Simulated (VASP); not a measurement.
# BaMg2Pb2 (P1) in VASP: single point with PBE

Aim: the single point of BaMg2Pb2 with PBE.

Program: VASP 6.6.1. These are calculated values, not measurements. Logs are shortened: lines on timing, memory, paths and dates and some standing lists are left out, and cuts for length are marked.

### 1 The crystal as given

The typed cell holds 10 atoms: a = 4.903 Å, b = 4.711 Å, c = 12.030 Å, α = 91.01°, β = 89.42°, γ = 90.22°.

The cell was built by a generator and needn't be a form met in nature.

### 2 Single point, PBE

Input file INCAR:

```
ALGO = Fast ; EDIFF = 1E-6
ENCUT = 520 ; GGA = PE
ISIF = 2 ; ISMEAR = -1
LASPH = T ; LCHARG = F
LREAL = F ; LWAVE = F
NBANDS = 53 ; NELECT = 85.0
NELM = 100 ; PREC = Accurate
SIGMA = 0.1
```

Input file KPOINTS:

```
Automatic mesh
0
Gamma
  4 4 2
  0.5 0.5 0.5
```

Input file POSCAR:

```
BaMg2Pb2
1.0
    4.9029930200     -0.0092274400      0.0248256400
   -0.0092274400      4.7105144900     -0.0427131900
    0.0601284700     -0.1034510200     12.0291733800
Pb Mg Ba
4 4 2
Direct
    0.9889430000      0.5213390000      0.8681390000
    0.4933470000      0.9873110000      0.1300050000
    0.0124530000      0.9922720000      0.4980600000
    0.4897970000      0.4999350000      0.5009330000
    0.9904880000      0.0096430000      0.0055600000
    0.5062010000      0.4949280000      0.0006370000
    0.9945160000      0.4988860000      0.6222370000
    0.5120010000      0.0068250000      0.3718720000
    0.9848110000      0.4920990000      0.2520730000
    0.4938820000      0.9922430000      0.7442850000
```

Potentials or basis: VASP PAW PBE potentials, release 64 (Pb_d, Mg, Ba_sv).

On the command line:

```bash
> cat potpaw_PBE.64/Pb_d/POTCAR potpaw_PBE.64/Mg/POTCAR potpaw_PBE.64/Ba_sv/POTCAR > POTCAR
> mpirun -np 1 vasp_std > vasp.out
```

OUTCAR:

```text
EDIFF = 1E-6
   ENCUT = 520
   GGA = PE
   ISIF = 2
   ISMEAR = -1
   LASPH = T
   LREAL = F
   NELECT = 85.0
   NELM = 100
   PREC = Accurate

 ion  position               nearest neighbor table
   1  0.989  0.521  0.868-   5 2.81   6 2.84   5 2.95   7 2.96   6 3.01  10 3.64  10 3.64  10 3.77
                            10 3.80
   2  0.493  0.987  0.130-   6 2.77   5 2.85   6 2.88   5 2.90   8 2.91   9 3.68   9 3.69   9 3.72
                             9 3.73
   3  0.012  0.992  0.498-   7 2.79   7 2.79   8 2.87   8 2.90   4 3.30   4 3.34   4 3.45   4 3.51
                             9 3.75  10 3.81   9 3.82  10 3.88
   4  0.490  0.500  0.501-   8 2.77   7 2.82   8 2.87   7 2.89   3 3.30   3 3.34   3 3.45   3 3.51
                            10 3.70  10 3.81   9 3.83   9 3.90
   5  0.990  0.010  0.006-   1 2.81   2 2.85   2 2.90   1 2.95   6 3.30   6 3.39   6 3.40   6 3.51
                             9 3.70   9 3.87  10 3.98  10 3.99
   6  0.506  0.495  0.001-   2 2.77   1 2.84   2 2.88   1 3.01   5 3.30   5 3.39   5 3.40   5 3.51
                             9 3.85  10 3.86  10 3.91   9 3.94
   7  0.995  0.499  0.622-   3 2.79   3 2.79   4 2.82   4 2.89   1 2.96  10 3.67  10 3.67  10 3.73
                            10 3.75
   8  0.512  0.007  0.372-   4 2.77   3 2.87   4 2.87   3 2.90   2 2.91   9 3.56   9 3.63   9 3.77
                             9 3.81
   9  0.985  0.492  0.252-   8 3.56   8 3.63   2 3.68   2 3.69   5 3.70   2 3.72   2 3.73   3 3.75
                             8 3.77   8 3.81   3 3.82   4 3.83   6 3.85   5 3.87   4 3.90   6 3.94
  10  0.494  0.992  0.744-   1 3.64   1 3.64   7 3.67   7 3.67   4 3.70   7 3.73   7 3.75   1 3.77
                             1 3.80   3 3.81   4 3.81   6 3.86   3 3.88   6 3.91   5 3.98   5 3.99

  LATTYP: Found a triclinic cell.
 ALAT       =    12.0297684829
 B/A-ratio  =     0.3915883488
 C/A-ratio  =     0.4075776321
 COS(alpha) =     0.0038865930
 COS(beta)  =     0.0100774578
 COS(gamma) =     0.0176757947

  Lattice vectors:

 A1 = (   0.0601284700,  -0.1034510200,  12.0291733800)
 A2 = (   0.0092274400,  -4.7105144900,   0.0427131900)
 A3 = (   4.9029930200,  -0.0092274400,   0.0248256400)

Analysis of symmetry for initial positions (statically):
=====================================================================
 Subroutine PRICEL returns:
 Original cell was already a primitive cell.

 Routine SETGRP: Setting up the symmetry group for a
 triclinic supercell.

 Subroutine GETGRP returns: Found  1 space group operations
 (whereof  1 operations were pure point group operations)
 out of a pool of  2 trial point group operations.

The static configuration has the point symmetry C_1 .

Analysis of symmetry for dynamics (positions and initial velocities):
=====================================================================
 Subroutine PRICEL returns:
 Original cell was already a primitive cell.

 Routine SETGRP: Setting up the symmetry group for a
 triclinic supercell.

 Subroutine GETGRP returns: Found  1 space group operations
 (whereof  1 operations were pure point group operations)
 out of a pool of  2 trial point group operations.

The dynamic configuration has the point symmetry C_1 .

 Subroutine INISYM returns: Found  1 space group operations
 (whereof  1 operations are pure point group operations),
 and found     1 'primitive' translations

----------------------------------------------------------------------------------------

                                     Primitive cell

  volume of cell :     277.7915

  direct lattice vectors                    reciprocal lattice vectors
     4.902993020 -0.009227440  0.024825640     0.203962931  0.000390329 -0.001016163
    -0.009227440  4.710514490 -0.042713190     0.000390330  0.212308339  0.001823903
     0.060128470 -0.103451020 12.029173380    -0.000419550  0.000753059  0.083139805

  length of vectors
     4.903064553  4.710717177 12.029768483     0.203965836  0.212316532  0.083144274

  position of ions in fractional coordinates (direct lattice)
     0.988943000  0.521339000  0.868139000
     0.493347000  0.987311000  0.130005000
     0.012453000  0.992272000  0.498060000
     0.489797000  0.499935000  0.500933000
     0.990488000  0.009643000  0.005560000
     0.506201000  0.494928000  0.000637000
     0.994516000  0.498886000  0.622237000
     0.512001000  0.006825000  0.371872000
     0.984811000  0.492099000  0.252073000
     0.493882000  0.992243000  0.744285000

  ion indices of the primitive-cell ions
   primitive index   ion index
                 1           1
                 2           2
                 3           3
                 4           4
                 5           5
                 6           6
                 7           7
                 8           8
                 9           9
                10          10

----------------------------------------------------------------------------------------

 KPOINTS: Automatic mesh

Automatic generation of k-mesh.
 Grid dimensions read from file:
 generate k-points for:    4    4    2

 Generating k-lattice:

  Cartesian coordinates                     Fractional coordinates (reciprocal lattice)
     0.050990733  0.000097582 -0.000254041     0.250000000  0.000000000  0.000000000
     0.000097582  0.053077085  0.000455976     0.000000000  0.250000000  0.000000000
    -0.000209775  0.000376529  0.041569903     0.000000000  0.000000000  0.500000000

  Length of vectors
     0.050991459  0.053079133  0.041572137

  Shift w.r.t. Gamma in fractional coordinates (k-lattice)
     0.500000000  0.500000000  0.500000000

 Subroutine IBZKPT returns following result:
 ===========================================

 Found     16 irreducible k-points:

 Following reciprocal coordinates:
            Coordinates               Weight
  0.125000  0.125000  0.250000      2.000000
  0.375000  0.125000  0.250000      2.000000
 -0.375000  0.125000  0.250000      2.000000
 -0.125000  0.125000  0.250000      2.000000
  0.125000  0.375000  0.250000      2.000000
  0.375000  0.375000  0.250000      2.000000
[... 8 lines left out ...]
 -0.375000 -0.125000  0.250000      2.000000
 -0.125000 -0.125000  0.250000      2.000000
   k-points           NKPTS =     16   k-points in BZ     NKDIM =     16   number of bands    NBANDS=     53
   number of dos      NEDOS =    301   number of ions     NIONS =     10
   total plane-waves  NPLWV = 116640
   dimension x,y,z NGX =    36 NGY =   36 NGZ =   90
   dimension x,y,z NGXF=    72 NGYF=   72 NGZF=  180
   ions per type =               4   4   2
   NGX,Y,Z   is equivalent  to a cutoff of  12.21, 12.70, 12.44 a.u.
   NGXF,Y,Z  is equivalent  to a cutoff of  24.41, 25.41, 24.88 a.u.
 SYSTEM =  unknown system
   PREC   = accura    normal or accurate (medium, high low for compatibility)
   ISTART =      0    job   : 0-new  1-cont  2-samecut
   ICHARG =      2    charge: 1-file 2-atom 10-const
   ISPIN  =      1    spin polarized calculation?
   LNONCOLLINEAR =      F non collinear calculations
   LSORBIT =      F    spin-orbit coupling
   LASPH  =      T    aspherical Exc in radial PAW
   ENCUT  =  520.0 eV  38.22 Ry    6.18 a.u.   9.12  8.76 22.37*2*pi/ulx,y,z
   NELM   =    100;   NELMIN=  2; NELMDL= -5     # of ELM steps
   EDIFF  = 0.1E-05   stopping-criterion for ELM
   LREAL  =      F    real-space projection
   EDIFFG = 0.1E-04   stopping-criterion for IOM
   NSW    =      0    number of steps for IOM
   IBRION =     -1    ionic relax: 0-MD 1-quasi-New 2-CG
   NFREE  =      0    steps in history (QN), initial steepest desc. (CG)
   ISIF   =      2    stress and relaxation
   ISYM   =      2    0-nonsym 1-usesym 2-fastsym
   POTIM  = 0.5000    time-step for ionic-motion
   TEBEG  =    0.0;   TEEND  =   0.0 temperature during run
   PSTRESS=    0.0 pullay stress
   NELECT =      85.0000    total number of electrons
   NUPDOWN=      -1.0000    fix difference up-down
   EMIN   =  10.00;   EMAX   =-10.00  energy-range for DOS
   EFERMI =   0.00;   METHOD = LEGACY
   ISMEAR =    -1;   SIGMA  =   0.10  broadening in eV -4-tet -1-fermi 0-gaus
   EFERMI_NEDOS =   21; number of points for ismear=-14 and -15
   IALGO  =     68    algorithm
   IMIX   =      4    mixing-type and parameters
     AMIX     =   0.40;   BMIX     =  1.00
     AMIX_MAG =   1.60;   BMIX_MAG =  1.00
  volume/ion in A,a.u.               =      27.78       187.46
  Fermi-wavevector in a.u.,A,eV,Ry     =   1.103168  2.084684 16.557999  1.216979
  Thomas-Fermi vector in A             =   2.239622
   LORBIT       =      0    0 simple, 1 ext, 2 COOP (PROOUT), +10 PAW based schemes
   GGA     = PE    functional components
   LHFCALC =     F    Hartree Fock is set to
   AEXX    =    0.0000 exact exchange contribution
   IVDW    =     0    specifies the selected vdW correction
   LEPSILON=     F    determine dielectric tensor
   LRPA    =     F    only Hartree local field effects (RPA)
 non-spin polarized calculation
 RMM-DIIS sequential band-by-band and
  energy-cutoff  :      520.00
  volume of cell :      277.79
 maximum number of plane-waves:      7502
   NGX = 19   NGY = 17   NGZ = 45

 number of electron      84.9999998 magnetization

 Free energy of the ion-electron system (eV)
  ---------------------------------------------------
  ext. energy  EPLUGINS =         0.00000000
  ---------------------------------------------------
  free energy    TOTEN  =       -21.84704979 eV

  energy without entropy =      -21.78403740  energy(sigma->0) =      -21.81554359

 E-fermi :   5.5390     XC(G=0):  -9.5304

 val. band max:        5.4001579132   @ k =  -0.3750  -0.1250   0.2500
 cond. band min:       5.7883161682   @ k =  -0.3750  -0.1250   0.2500
 fundamental gap:      0.3881582550
 Fermi energy:         5.5389987462

 k-point     1 :       0.1250    0.1250    0.2500
  band No.  band energies     occupation
      1     -23.1465      2.00000
      2     -23.1240      2.00000
      3     -11.7868      2.00000
      4     -11.7347      2.00000
      5     -11.6021      2.00000
      6     -11.5771      2.00000
[... 45 lines left out ...]
     52       8.3094      0.00000
     53       8.4476      0.00000
[... 838 lines left out ...]
     52       8.2664      0.00000
     53       8.3653      0.00000

------------------------ aborting loop because EDIFF is reached ----------------------------------------

  FORCE on cell =-STRESS in cart. coord.  units (eV):
  Direction    XX          YY          ZZ          XY          YZ          ZX
  --------------------------------------------------------------------------------------
  -------------------------------------------------------------------------------------
  Total       18.7654711     22.5029036     13.3679672      0.2212223      1.6009099     -1.2847042
  in kB      108.2308426    129.7866811     77.1004543      1.2759110      9.2333321     -7.4095988
  external PRESSURE =     105.0393260 kB  Pullay stress =       0.0000000 kB

 VOLUME and BASIS-vectors are now :
 -----------------------------------------------------------------------------
  energy-cutoff  :      520.00
  volume of cell :      277.79
      direct lattice vectors                 reciprocal lattice vectors
     4.902993020 -0.009227440  0.024825640     0.203962931  0.000390329 -0.001016163
    -0.009227440  4.710514490 -0.042713190     0.000390330  0.212308339  0.001823903
     0.060128470 -0.103451020 12.029173380    -0.000419550  0.000753059  0.083139805

 POSITION                                       TOTAL-FORCE (eV/Angst)
 -----------------------------------------------------------------------------------
      4.89617      2.35684     10.44528         0.308698     -0.421398     -0.743465
      2.41758      4.63274      1.53393        -0.154146      0.252742      0.971979
      0.08185      4.62247      5.94918        -0.335378      0.090191     -0.278484
      2.42698      2.29861      6.01662         0.357817      0.136636      0.035964
      4.85660      0.03571      0.09106         0.151980      0.190037     -0.222494
      2.47737      2.32663     -0.00091        -0.333468     -0.205925     -0.253083
      4.90892      2.27646      7.48838        -0.178184     -0.099607      0.859301
      2.53263     -0.01105      4.48573        -0.049291     -0.237115     -0.573653
      4.83914      2.28287      3.03566         0.240480      0.096115      0.135970
      2.45710      4.59242      8.92301        -0.008507      0.198323      0.067965
 -----------------------------------------------------------------------------------
    total drift:                               -0.000020     -0.000307     -0.000276

  FREE ENERGIE OF THE ION-ELECTRON SYSTEM (eV)
  ---------------------------------------------------
  free  energy   TOTEN  =       -21.8470497911 eV

  energy  without entropy=      -21.7840373953  energy(sigma->0) =      -21.81554359
```

Run time: 6.6 min. Hardware: 1 thread of Intel Xeon Platinum 8488C (Sapphire Rapids), shared host; peak memory 0.46 GiB.

What came out:

| Property | Result |
| --- | --- |
| Free energy | -21.8470 eV |
| Largest force | 1.016 eV/Å |
| Band gap on the k mesh | none (metal or under the smearing width) |

Forces on the atoms (eV/Å):
```
Pb   0.309 -0.421 -0.743
Pb  -0.154  0.253  0.972
Pb  -0.335  0.090 -0.278
Pb   0.358  0.137  0.036
Mg   0.152  0.190 -0.222
Mg  -0.333 -0.206 -0.253
Mg  -0.178 -0.100  0.859
Mg  -0.049 -0.237 -0.574
Ba   0.240  0.096  0.136
Ba  -0.009  0.198  0.068
```

Caveat: the cell carries a net charge on a neutralising background, which shifts energy and pressure; the cell is charged against a uniform background, so pressure and absolute levels hang on convention; forces of over 1 eV/Å show positions far from the minimum, so gaps and moduli don't describe the material at rest. Spin-orbit coupling is left out, which matters for the levels of Ba, Pb.
